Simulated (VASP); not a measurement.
Method: r2SCAN meta-GGA, VASP's PBE PAW potentials (set 64) (plane waves; VASP 6.6.1).

Input for VASP

File KPOINTS:
```
kpoints
0
Gamma
  7 7 3
0 0 0
```

### INCAR
```
ISMEAR = 0
LREAL = .False.
IBRION = 2   # conjugate gradients
LMAXMIX = 4   # l cut-off of mixed one-centre charges
EDIFF = 1E-6   # SCF stop (eV)
EDIFFG = -0.02   # ionic stop
NSW = 60
SIGMA = 0.05
LMIXTAU = .True.
LWAVE = .False.
ALGO = Normal   # blocked Davidson
ISIF = 3
SYSTEM = MoSe2
NELM = 100   # most electronic steps
LASPH = .True.   # aspherical one-centre terms
LCHARG = .False.
METAGGA = R2SCAN
PREC = Accurate
ENCUT = 400
```

POSCAR:
```
MoSe2
1
    3.2417382035     0.0000000000     0.0000000000
   -1.6208691018     2.8074274964    -0.0000000000
    0.0000000000    -0.0000000000     6.4142447410
Mo Se
1 2
Direct
  0.0000000000   1.0000000000   0.0000000000
  0.3333330000   0.6666670000   0.2669764281
  0.6666670000   0.3333330000   0.7330235719
```

POTCAR, in this order: Mo_sv Se (PBE.64 set). Program: vasp_std.

What VASP printed:

OUTCAR:
```
 ion  position               nearest neighbor table
   1  0.000  0.000  0.000-   2 2.54   3 2.54   2 2.54   3 2.54   3 2.54   2 2.54
   2  0.333  0.667  0.267-   1 2.54   1 2.54   1 2.54
   3  0.667  0.333  0.733-   1 2.54   1 2.54   1 2.54
  LATTYP: Found a hexagonal cell.
 ALAT       =     3.2417382035
 C/A-ratio  =     1.9786436592
 Subroutine PRICEL returns:
 Original cell was already a primitive cell.
 Subroutine GETGRP returns: Found 12 space group operations
The static configuration has the point symmetry D_3d.
The dynamic configuration has the point symmetry D_3d.
 Subroutine INISYM returns: Found 12 space group operations
 Subroutine IBZKPT returns following result:
 Found     20 irreducible k-points:

 Following reciprocal coordinates:
            Coordinates               Weight
  0.000000  0.000000  0.000000      1.000000
  0.142857  0.000000  0.000000      6.000000
  0.285714  0.000000  0.000000      6.000000
  0.428571  0.000000  0.000000      6.000000
  0.142857  0.142857  0.000000      6.000000
  0.285714  0.142857  0.000000     12.000000
  0.428571  0.142857  0.000000      6.000000
...
```

**OSZICAR**
```
...
DAV:  10    -0.561349667322E+02    0.41177E-06   -0.21801E-07   343   0.394E-03
  11 F= -.56134967E+02 E0= -.56133180E+02  d E =-.411784E-02
       N       E                     dE             d eps       ncg     rms          rms(c)
DAV:   1    -0.561897417060E+02   -0.54775E-01   -0.32542E+00   680   0.140E+01    0.164E+00
DAV:   2    -0.561745959946E+02    0.15146E-01   -0.97462E-01   696   0.582E+00    0.138E+00
DAV:   3    -0.561366703340E+02    0.37926E-01   -0.22685E-01   688   0.247E+00    0.359E-01
DAV:   4    -0.561355855273E+02    0.10848E-02   -0.17275E-02   690   0.961E-01    0.152E-01
DAV:   5    -0.561356826471E+02   -0.97120E-04   -0.18143E-03   725   0.337E-01    0.790E-02
DAV:   6    -0.561356937175E+02   -0.11070E-04   -0.15702E-03   706   0.297E-01    0.381E-02
DAV:   7    -0.561360414789E+02   -0.34776E-03   -0.48115E-04   681   0.167E-01    0.956E-03
DAV:   8    -0.561360560196E+02   -0.14541E-04   -0.45219E-05   692   0.485E-02    0.463E-03
DAV:   9    -0.561360603026E+02   -0.42831E-05   -0.89347E-06   683   0.214E-02    0.198E-03
DAV:  10    -0.561360599677E+02    0.33495E-06   -0.99698E-07   345   0.849E-03
  12 F= -.56136060E+02 E0= -.56134244E+02  d E =-.521107E-02
       N       E                     dE             d eps       ncg     rms          rms(c)
DAV:   1    -0.561391316920E+02   -0.30714E-02   -0.16367E-01   680   0.312E+00    0.386E-01
DAV:   2    -0.561391099599E+02    0.21732E-04   -0.59907E-02   704   0.141E+00    0.367E-01
DAV:   3    -0.561361898978E+02    0.29201E-02   -0.15890E-02   696   0.657E-01    0.834E-02
DAV:   4    -0.561361088409E+02    0.81057E-04   -0.12716E-03   690   0.225E-01    0.349E-02
DAV:   5    -0.561361413052E+02   -0.32464E-04   -0.32027E-04   688   0.113E-01    0.225E-02
DAV:   6    -0.561361556670E+02   -0.14362E-04   -0.87583E-05   684   0.612E-02    0.946E-03
DAV:   7    -0.561361640171E+02   -0.83501E-05   -0.12865E-05   684   0.270E-02    0.228E-03
DAV:   8    -0.561361657427E+02   -0.17255E-05   -0.20507E-06   365   0.113E-02    0.152E-03
DAV:   9    -0.561361653872E+02    0.35546E-06   -0.66957E-07   340   0.559E-03
  13 F= -.56136165E+02 E0= -.56134358E+02  d E =-.531649E-02
       N       E                     dE             d eps       ncg     rms          rms(c)
DAV:   1    -0.561373250774E+02   -0.11593E-02   -0.23315E-02   716   0.148E+00    0.224E-01
DAV:   2    -0.561368906708E+02    0.43441E-03   -0.51122E-03   700   0.521E-01    0.982E-02
DAV:   3    -0.561366366374E+02    0.25403E-03   -0.17405E-03   688   0.198E-01    0.449E-02
DAV:   4    -0.561366159302E+02    0.20707E-04   -0.26634E-04   693   0.127E-01    0.224E-02
DAV:   5    -0.561366168990E+02   -0.96885E-06   -0.27768E-05   693   0.430E-02    0.106E-02
DAV:   6    -0.561366277756E+02   -0.10877E-04   -0.27554E-05   685   0.374E-02    0.327E-03
DAV:   7    -0.561366309827E+02   -0.32072E-05   -0.36995E-06   670   0.149E-02    0.129E-03
DAV:   8    -0.561366312252E+02   -0.24250E-06   -0.20639E-07   341   0.357E-03
  14 F= -.56136631E+02 E0= -.56134844E+02  d E =-.465838E-03
       N       E                     dE             d eps       ncg     rms          rms(c)
DAV:   1    -0.561438826958E+02   -0.72517E-02   -0.21006E-01   724   0.444E+00    0.676E-01
DAV:   2    -0.561396827279E+02    0.42000E-02   -0.44962E-02   700   0.155E+00    0.266E-01
DAV:   3    -0.561377144375E+02    0.19683E-02   -0.13672E-02   688   0.552E-01    0.125E-01
DAV:   4    -0.561375290086E+02    0.18543E-03   -0.20413E-03   695   0.353E-01    0.684E-02
DAV:   5    -0.561375092477E+02    0.19761E-04   -0.23697E-04   691   0.123E-01    0.323E-02
DAV:   6    -0.561375782185E+02   -0.68971E-04   -0.25886E-04   685   0.109E-01    0.107E-02
DAV:   7    -0.561376030701E+02   -0.24852E-04   -0.35361E-05   684   0.438E-02    0.395E-03
DAV:   8    -0.561376041812E+02   -0.11111E-05   -0.28961E-06   526   0.125E-02    0.188E-03
DAV:   9    -0.561376036738E+02    0.50740E-06   -0.15235E-06   343   0.906E-03
  15 F= -.56137604E+02 E0= -.56135885E+02  d E =-.143829E-02
       N       E                     dE             d eps       ncg     rms          rms(c)
DAV:   1    -0.561625845853E+02   -0.24980E-01   -0.84451E-01   724   0.892E+00    0.137E+00
DAV:   2    -0.561443439777E+02    0.18241E-01   -0.17183E-01   700   0.307E+00    0.491E-01
DAV:   3    -0.561377544414E+02    0.65895E-02   -0.48472E-02   688   0.103E+00    0.243E-01
DAV:   4    -0.561370028790E+02    0.75156E-03   -0.76002E-03   696   0.681E-01    0.148E-01
DAV:   5    -0.561368767954E+02    0.12608E-03   -0.83539E-04   691   0.235E-01    0.652E-02
DAV:   6    -0.561371239182E+02   -0.24712E-03   -0.99118E-04   687   0.210E-01    0.200E-02
DAV:   7    -0.561372127281E+02   -0.88810E-04   -0.13710E-04   684   0.850E-02    0.780E-03
DAV:   8    -0.561372155618E+02   -0.28337E-05   -0.12516E-05   704   0.257E-02    0.337E-03
DAV:   9    -0.561372158888E+02   -0.32700E-06   -0.62476E-06   681   0.181E-02
  16 F= -.56137216E+02 E0= -.56135557E+02  d E =-.105050E-02
       N       E                     dE             d eps       ncg     rms          rms(c)
DAV:   1    -0.561480918481E+02   -0.10876E-01   -0.33702E-01   724   0.563E+00    0.845E-01
DAV:   2    -0.561411037239E+02    0.69881E-02   -0.74525E-02   700   0.199E+00    0.334E-01
DAV:   3    -0.561381768890E+02    0.29268E-02   -0.21892E-02   688   0.696E-01    0.159E-01
DAV:   4    -0.561378160633E+02    0.36083E-03   -0.34429E-03   695   0.457E-01    0.896E-02
DAV:   5    -0.561377138721E+02    0.10219E-03   -0.39121E-04   691   0.159E-01    0.396E-02
DAV:   6    -0.561378147106E+02   -0.10084E-03   -0.42956E-04   685   0.142E-01    0.121E-02
DAV:   7    -0.561378500390E+02   -0.35328E-04   -0.52574E-05   684   0.550E-02    0.529E-03
DAV:   8    -0.561378503864E+02   -0.34733E-06   -0.34520E-06   634   0.144E-02
  17 F= -.56137850E+02 E0= -.56136163E+02  d E =-.168500E-02
       N       E                     dE             d eps       ncg     rms          rms(c)
DAV:   1    -0.561388003603E+02   -0.95032E-03   -0.28770E-02   680   0.148E+00    0.179E-01
DAV:   2    -0.561383822844E+02    0.41808E-03   -0.65197E-03   760   0.440E-01    0.106E-01
DAV:   3    -0.561381919076E+02    0.19038E-03   -0.18154E-03   724   0.237E-01    0.559E-02
DAV:   4    -0.561382052098E+02   -0.13302E-04   -0.20976E-04   704   0.110E-01    0.224E-02
DAV:   5    -0.561382097158E+02   -0.45060E-05   -0.24493E-05   782   0.333E-02    0.101E-02
DAV:   6    -0.561382101558E+02   -0.44005E-06   -0.71523E-06   709   0.195E-02
  18 F= -.56138210E+02 E0= -.56136535E+02  d E =-.359769E-03
       N       E                     dE             d eps       ncg     rms          rms(c)
DAV:   1    -0.561384751704E+02   -0.26545E-03   -0.13710E-02   680   0.103E+00    0.122E-01
DAV:   2    -0.561382754481E+02    0.19972E-03   -0.30525E-03   768   0.302E-01    0.721E-02
DAV:   3    -0.561381880678E+02    0.87380E-04   -0.85005E-04   731   0.162E-01    0.385E-02
DAV:   4    -0.561381953827E+02   -0.73149E-05   -0.10043E-04   704   0.759E-02    0.155E-02
DAV:   5    -0.561381974595E+02   -0.20768E-05   -0.11515E-05   782   0.228E-02    0.697E-03
DAV:   6    -0.561381977914E+02   -0.33195E-06   -0.34252E-06   630   0.135E-02
  19 F= -.56138198E+02 E0= -.56136528E+02  d E =-.347405E-03
       N       E                     dE             d eps       ncg     rms          rms(c)
DAV:   1    -0.561382967159E+02   -0.99256E-04   -0.33149E-03   680   0.503E-01    0.608E-02
DAV:   2    -0.561382539784E+02    0.42737E-04   -0.76396E-04   760   0.150E-01    0.361E-02
DAV:   3    -0.561382314319E+02    0.22547E-04   -0.21353E-04   731   0.810E-02    0.189E-02
DAV:   4    -0.561382311991E+02    0.23277E-06   -0.23421E-05   704   0.368E-02    0.765E-03
DAV:   5    -0.561382317003E+02   -0.50122E-06   -0.30268E-06   558   0.117E-02
  20 F= -.56138232E+02 E0= -.56136560E+02  d E =-.381314E-03
```

**OUTCAR**
```
------------------------ aborting loop because EDIFF is reached ----------------------------------------
  FORCE on cell =-STRESS in cart. coord.  units (eV):
  Direction    XX          YY          ZZ          XY          YZ          ZX
  --------------------------------------------------------------------------------------
  Total        0.0026873      0.0026873      0.0211977     -0.0000000     -0.0000000      0.0000000
  in kB        0.0682368      0.0682368      0.5382520     -0.0000000     -0.0000000      0.0000000
  external PRESSURE =       0.2249085 kB  Pullay stress =       0.0000000 kB
  volume of cell :       63.10
      direct lattice vectors                 reciprocal lattice vectors
     3.313451250 -0.000000000  0.000000000     0.301800125  0.174244392 -0.000000000
    -1.656725625  2.869532807  0.000000000     0.000000000  0.348488784  0.000000000
     0.000000000 -0.000000000  6.636225617    -0.000000000 -0.000000000  0.150688065
 POSITION                                       TOTAL-FORCE (eV/Angst)
 -----------------------------------------------------------------------------------
      0.00000      0.00000      0.00000         0.000000      0.000000      0.000000
     -0.00000      1.91302      1.68681        -0.000000      0.000000     -0.008155
      1.65673      0.95651      4.94941         0.000000     -0.000000      0.008155
 -----------------------------------------------------------------------------------
    total drift:                                0.000000     -0.000000      0.000000
  FREE ENERGIE OF THE ION-ELECTRON SYSTEM (eV)
  ---------------------------------------------------
  free  energy   TOTEN  =       -56.1382317003 eV

  energy  without entropy=      -56.1348878604  energy(sigma->0) =      -56.13655978

 reached required accuracy - stopping structural energy minimisation
```
(Selected blocks of OUTCAR.)

CONTCAR:
```
MoSe2
   1.00000000000000
     3.3134512497174984   -0.0000000000012354    0.0000000000000000
    -1.6567256249109252    2.8695328071033006    0.0000000000000000
     0.0000000000000001   -0.0000000000000002    6.6362256169250475
  Mo              Se
     1     2
Direct
     0.0000000000000000    0.0000000000000000    0.0000000000000000
     0.3333330000000032    0.6666669999999968    0.2541822946039219
     0.6666669999999968    0.3333330000000032    0.7458177053960782
```

Energy and stress use the plane-wave basis of the starting cell.

The structure was generated: MoSe2 was put into the CdI2 type (P-3m1), which need not be its known phase. This run relaxes it. Symmetry was kept, so distortions that lower it aren't found. The k-mesh is coarse (spacing up to 0.32 per Å, 2π included), so the numbers may not be converged in it. The start is the result of an earlier pass.
